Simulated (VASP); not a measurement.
# Cd2SeS (P3m1) in VASP: single point with r2SCAN

Aim: the single point of Cd2SeS with r2SCAN.

Everything below comes from runs of VASP 6.6.1. Logs are shortened: lines on timing, memory, paths and dates and some standing lists are left out, and cuts for length are marked.

## 1. The cell of the first run

Symmetry: P3m1, No. 156, trigonal system. Conventional cell: a = 4.416 Å, b = 4.416 Å, c = 7.199 Å, α = 90.00°, β = 90.00°, γ = 120.00°. S (site symmetry 3m) has 4 Cd at 2.64 to 2.68 Å as nearest neighbours. Around Se (site symmetry 3m) lie 4 Cd at 2.73 to 2.77 Å. Around Cd (site symmetry 3m) lie 1 S at 2.64 Å and 3 Se at 2.73 Å. Cd (site symmetry 3m) is surrounded by 3 S at 2.68 Å and 1 Se at 2.77 Å.

The cell was built by a generator and needn't be a form met in nature.

## 2. Single point, r2SCAN (hydrostatic strain +3.9%)

Input file POSCAR:

```
Cd2SeS
1.0
    4.4158903777      0.0000000000      0.0000000000
   -2.2079451888      3.8242732475      0.0000000000
    0.0000000000      0.0000000000      7.1989802462
S Se Cd
1 1 2
Direct
    0.6666666667      0.3333333333      0.0014207438
    0.3333333333      0.6666666667      0.4997192828
    0.6666666667      0.3333333333      0.6340905706
    0.3333333333      0.6666666667      0.1147694029
```

Input file INCAR.step1:

```
  PREC = Accurate
  ENCUT = 520
  ISMEAR = 0
  SIGMA = 0.01
  LREAL = False
  LASPH = True
  NELM = 100
  NBANDS = 26
  GGA = PE
  ALGO = Normal
  EDIFF = 1E-4
  LWAVE = True
  LCHARG = False
```

Input file INCAR.step2:

```
  PREC = Accurate
  ENCUT = 520
  EDIFF = 1E-7
  ISMEAR = 0
  SIGMA = 0.01
  LREAL = False
  LASPH = True
  NELM = 100
  ALGO = Normal
  ISIF = 2
  LWAVE = False
  LCHARG = False
  METAGGA = R2SCAN
  LMIXTAU = True
  NBANDS = 26
  ISTART = 1
```

Input file KPOINTS:

```
regular mesh
0
Gamma
  12 12 4
```

Potentials or basis: VASP PAW PBE potentials, release 64 (S, Se, Cd).

Started as:

```
$ cat potpaw_PBE.64/S/POTCAR potpaw_PBE.64/Se/POTCAR potpaw_PBE.64/Cd/POTCAR > POTCAR
$ cp INCAR.step1 INCAR
$ mpirun -np 1 vasp_std > vasp.out
$ cp INCAR.step2 INCAR
$ mpirun -np 1 vasp_std > vasp.out
```

OUTCAR:

```text
PREC = Accurate
   ENCUT = 520
   EDIFF = 1E-7
   ISMEAR = 0
   LREAL = False
   LASPH = True
   NELM = 100
   ISIF = 2
   METAGGA = R2SCAN
   ISTART = 1

 ion  position               nearest neighbor table
   1  0.667  0.333  0.001-   3 2.64   4 2.68   4 2.68   4 2.68
   2  0.333  0.667  0.500-   3 2.73   3 2.73   3 2.73   4 2.77
   3  0.667  0.333  0.634-   1 2.64   2 2.73   2 2.73   2 2.73
   4  0.333  0.667  0.115-   1 2.68   1 2.68   1 2.68   2 2.77

  LATTYP: Found a hexagonal cell.
 ALAT       =     4.4158903777
 C/A-ratio  =     1.6302443291

  Lattice vectors:

 A1 = (   4.4158903777,   0.0000000000,   0.0000000000)
 A2 = (  -2.2079451888,   3.8242732475,   0.0000000000)
 A3 = (   0.0000000000,   0.0000000000,   7.1989802462)

Analysis of symmetry for initial positions (statically):
=====================================================================
 Subroutine PRICEL returns:
 Original cell was already a primitive cell.

 Routine SETGRP: Setting up the symmetry group for a
 hexagonal supercell.

 Subroutine GETGRP returns: Found  6 space group operations
 (whereof  6 operations were pure point group operations)
 out of a pool of 24 trial point group operations.

The static configuration has the point symmetry C_3v.

Analysis of symmetry for dynamics (positions and initial velocities):
=====================================================================
 Subroutine PRICEL returns:
 Original cell was already a primitive cell.

 Routine SETGRP: Setting up the symmetry group for a
 hexagonal supercell.

 Subroutine GETGRP returns: Found  6 space group operations
 (whereof  6 operations were pure point group operations)
 out of a pool of 24 trial point group operations.

The dynamic configuration has the point symmetry C_3v.

 Subroutine INISYM returns: Found  6 space group operations
 (whereof  6 operations are pure point group operations),
 and found     1 'primitive' translations

----------------------------------------------------------------------------------------

                                     Primitive cell

  volume of cell :     121.5733

  direct lattice vectors                    reciprocal lattice vectors
     4.415890378  0.000000000  0.000000000     0.226454897  0.130743796  0.000000000
    -2.207945189  3.824273247  0.000000000     0.000000000  0.261487591  0.000000000
     0.000000000  0.000000000  7.198980246     0.000000000  0.000000000  0.138908563

  length of vectors
     4.415890378  4.415890378  7.198980246     0.261487591  0.261487591  0.138908563

  position of ions in fractional coordinates (direct lattice)
     0.666666667  0.333333333  0.001420744
     0.333333333  0.666666667  0.499719283
     0.666666667  0.333333333  0.634090571
     0.333333333  0.666666667  0.114769403

  ion indices of the primitive-cell ions
   primitive index   ion index
                 1           1
                 2           2
                 3           3
                 4           4

----------------------------------------------------------------------------------------

 KPOINTS: regular mesh

Automatic generation of k-mesh.
 Grid dimensions read from file:
 generate k-points for:   12   12    4

 Generating k-lattice:

  Cartesian coordinates                     Fractional coordinates (reciprocal lattice)
     0.018871241  0.010895316  0.000000000     0.083333333  0.000000000  0.000000000
     0.000000000  0.021790633  0.000000000     0.000000000  0.083333333  0.000000000
     0.000000000  0.000000000  0.034727141     0.000000000  0.000000000  0.250000000

  Length of vectors
     0.021790633  0.021790633  0.034727141

  Shift w.r.t. Gamma in fractional coordinates (k-lattice)
     0.000000000  0.000000000  0.000000000

 Subroutine IBZKPT returns following result:
 ===========================================

 Found     69 irreducible k-points:

 Following reciprocal coordinates:
            Coordinates               Weight
  0.000000  0.000000  0.000000      1.000000
  0.083333 -0.000000  0.000000      6.000000
  0.166667  0.000000  0.000000      6.000000
  0.250000 -0.000000  0.000000      6.000000
  0.333333 -0.000000  0.000000      6.000000
  0.416667 -0.000000  0.000000      6.000000
[... 16 lines left out ...]
  0.166667  0.000000  0.250000      6.000000
  0.000000  0.166667  0.250000      6.000000
 [... further k-points ...]
   k-points           NKPTS =     69   k-points in BZ     NKDIM =     69   number of bands    NBANDS=     26
   number of dos      NEDOS =    301   number of ions     NIONS =      4
   total plane-waves  NPLWV =  69984
   dimension x,y,z NGX =    36 NGY =   36 NGZ =   54
   dimension x,y,z NGXF=    72 NGYF=   72 NGZF=  108
   ions per type =               1   1   2
   NGX,Y,Z   is equivalent  to a cutoff of  13.55, 13.55, 12.47 a.u.
   NGXF,Y,Z  is equivalent  to a cutoff of  27.11, 27.11, 24.94 a.u.
 SYSTEM =  unknown system
   PREC   = accura    normal or accurate (medium, high low for compatibility)
   ISTART =      1    job   : 0-new  1-cont  2-samecut
   ICHARG =      0    charge: 1-file 2-atom 10-const
   ISPIN  =      1    spin polarized calculation?
   LNONCOLLINEAR =      F non collinear calculations
   LSORBIT =      F    spin-orbit coupling
   LASPH  =      T    aspherical Exc in radial PAW
   ENCUT  =  520.0 eV  38.22 Ry    6.18 a.u.   8.21  8.21 13.39*2*pi/ulx,y,z
   NELM   =    100;   NELMIN=  2; NELMDL=  0     # of ELM steps
   EDIFF  = 0.1E-06   stopping-criterion for ELM
   LREAL  =      F    real-space projection
   EDIFFG = 0.1E-05   stopping-criterion for IOM
   NSW    =      0    number of steps for IOM
   IBRION =     -1    ionic relax: 0-MD 1-quasi-New 2-CG
   NFREE  =      0    steps in history (QN), initial steepest desc. (CG)
   ISIF   =      2    stress and relaxation
   ISYM   =      2    0-nonsym 1-usesym 2-fastsym
   POTIM  = 0.5000    time-step for ionic-motion
   TEBEG  =    0.0;   TEEND  =   0.0 temperature during run
   PSTRESS=    0.0 pullay stress
   NELECT =      36.0000    total number of electrons
   NUPDOWN=      -1.0000    fix difference up-down
   EMIN   =  10.00;   EMAX   =-10.00  energy-range for DOS
   EFERMI =   0.00;   METHOD = LEGACY
   ISMEAR =     0;   SIGMA  =   0.01  broadening in eV -4-tet -1-fermi 0-gaus
   EFERMI_NEDOS =   21; number of points for ismear=-14 and -15
   IALGO  =     38    algorithm
   IMIX   =      4    mixing-type and parameters
     AMIX     =   0.40;   BMIX     =  1.00
     AMIX_MAG =   1.60;   BMIX_MAG =  1.00
  volume/ion in A,a.u.               =      30.39       205.10
  Fermi-wavevector in a.u.,A,eV,Ry     =   1.091180  2.062031 16.200091  1.190673
  Thomas-Fermi vector in A             =   2.227420
   LORBIT       =      0    0 simple, 1 ext, 2 COOP (PROOUT), +10 PAW based schemes
   METAGGA = R2SCAN    functional components
   LHFCALC =     F    Hartree Fock is set to
   AEXX    =    0.0000 exact exchange contribution
   IVDW    =     0    specifies the selected vdW correction
   LEPSILON=     F    determine dielectric tensor
   LRPA    =     F    only Hartree local field effects (RPA)
 non-spin polarized calculation
 Gauss-broadening in eV      SIGMA  =   0.01
  energy-cutoff  :      520.00
  volume of cell :      121.57
 maximum number of plane-waves:      3297
 NGX is ok and might be reduce to    36
   NGX = 17   NGY = 17   NGZ = 27

 number of electron      36.0000006 magnetization

 Free energy of the ion-electron system (eV)
  ---------------------------------------------------
  ext. energy  EPLUGINS =         0.00000000
  ---------------------------------------------------
  free energy    TOTEN  =       -65.36969856 eV

  energy without entropy =      -65.36969856  energy(sigma->0) =      -65.36969856

 E-fermi :  -0.0400     XC(G=0):  -8.9108

 val. band max:       -0.1069756377   @ k =   0.0000   0.0000   0.0000
 cond. band min:       0.8368627006   @ k =   0.0000   0.0000   0.0000
 fundamental gap:      0.9438383383
 Fermi energy:        -0.0399703928

 k-point     1 :       0.0000    0.0000    0.0000
  band No.  band energies     occupation
      1     -12.4158      2.00000
      2     -12.1163      2.00000
      3      -7.9306      2.00000
      4      -7.9306      2.00000
      5      -7.9084      2.00000
      6      -7.8124      2.00000
[... 18 lines left out ...]
     25       7.4751      0.00000
     26       7.4751      0.00000

 k-point     2 :       0.0833   -0.0000    0.0000
  band No.  band energies     occupation
      1     -12.3986      2.00000
      2     -12.1085      2.00000
      3      -7.9233      2.00000
      4      -7.9208      2.00000
      5      -7.8990      2.00000
      6      -7.8048      2.00000
[... 18 lines left out ...]
     25       7.3613      0.00000
     26       7.6113      0.00000

 k-point     3 :       0.1667    0.0000    0.0000
  band No.  band energies     occupation
      1     -12.3506      2.00000
      2     -12.0879      2.00000
      3      -7.9041      2.00000
      4      -7.8997      2.00000
      5      -7.8654      2.00000
      6      -7.7845      2.00000
[... 18 lines left out ...]
     25       7.3358      0.00000
     26       7.9859      0.00000

 k-point     4 :       0.2500   -0.0000    0.0000
  band No.  band energies     occupation
      1     -12.2826      2.00000
      2     -12.0619      2.00000
      3      -7.8803      2.00000
      4      -7.8788      2.00000
      5      -7.8111      2.00000
      6      -7.7576      2.00000
[... 18 lines left out ...]
     25       7.8038      0.00000
     26       8.3010      0.00000
[... 496 lines left out ...]
      1     -12.3572      2.00000
      2     -12.1478      2.00000
      3      -7.9212      2.00000
      4      -7.9188      2.00000
      5      -7.8632      2.00000
      6      -7.8101      2.00000
[... 18 lines left out ...]
     25       7.3619      0.00000
     26       7.3706      0.00000

 k-point    23 :       0.1667    0.0000    0.2500
  band No.  band energies     occupation
      1     -12.3128      2.00000
      2     -12.1230      2.00000
      3      -7.9010      2.00000
      4      -7.8999      2.00000
      5      -7.8325      2.00000
      6      -7.7926      2.00000
[... 18 lines left out ...]
     25       7.4114      0.00000
     26       7.6811      0.00000

 k-point    24 :       0.0000    0.1667    0.2500
  band No.  band energies     occupation
      1     -12.3128      2.00000
      2     -12.1230      2.00000
      3      -7.9012      2.00000
      4      -7.8930      2.00000
      5      -7.8475      2.00000
      6      -7.7888      2.00000
[... 18 lines left out ...]
     25       7.4765      0.00000
     26       7.7572      0.00000

 [... further k-points ...]

------------------------ aborting loop because EDIFF is reached ----------------------------------------

  FORCE on cell =-STRESS in cart. coord.  units (eV):
  Direction    XX          YY          ZZ          XY          YZ          ZX
  --------------------------------------------------------------------------------------
  -------------------------------------------------------------------------------------
  Total       -3.5996304     -3.5996304     -3.6408826     -0.0000000      0.0000000      0.0000000
  in kB      -47.4384302    -47.4384302    -47.9820813     -0.0000000      0.0000000      0.0000000
  external PRESSURE =     -47.6196472 kB  Pullay stress =       0.0000000 kB

 VOLUME and BASIS-vectors are now :
 -----------------------------------------------------------------------------
  energy-cutoff  :      520.00
  volume of cell :      121.57
      direct lattice vectors                 reciprocal lattice vectors
     4.415890378  0.000000000  0.000000000     0.226454897  0.130743796  0.000000000
    -2.207945189  3.824273247  0.000000000     0.000000000  0.261487591  0.000000000
     0.000000000  0.000000000  7.198980246     0.000000000  0.000000000  0.138908563

 POSITION                                       TOTAL-FORCE (eV/Angst)
 -----------------------------------------------------------------------------------
      2.20795      1.27476      0.01023        -0.000000      0.000000      0.002817
     -0.00000      2.54952      3.59747         0.000000     -0.000000     -0.004549
      2.20795      1.27476      4.56481         0.000000      0.000000     -0.000595
     -0.00000      2.54952      0.82622        -0.000000     -0.000000      0.002327
 -----------------------------------------------------------------------------------
    total drift:                                0.000000     -0.000000      0.001923

  FREE ENERGIE OF THE ION-ELECTRON SYSTEM (eV)
  ---------------------------------------------------
  free  energy   TOTEN  =       -65.3696985550 eV

  energy  without entropy=      -65.3696985550  energy(sigma->0) =      -65.36969856
```

Wall time 6.1 min (1 thread of Intel Xeon 6975P-C (Granite Rapids), shared host); peak memory 0.42 GiB.

What came out:

| Property | Result |
| --- | --- |
| Free energy | -65.3697 eV |
| Pressure | -4.8 GPa |
| Largest force | 0.005 eV/Å |
| Band gap on the k mesh | 0.94 eV, direct |

Forces on the atoms (eV/Å):
```
S    0.000  0.000  0.003
Se   0.000  0.000 -0.005
Cd   0.000  0.000 -0.001
Cd   0.000  0.000  0.002
```

Caveat: the PAW data sets were made with another functional, which shifts forces and pressure a little. A k mesh can miss the band edges.
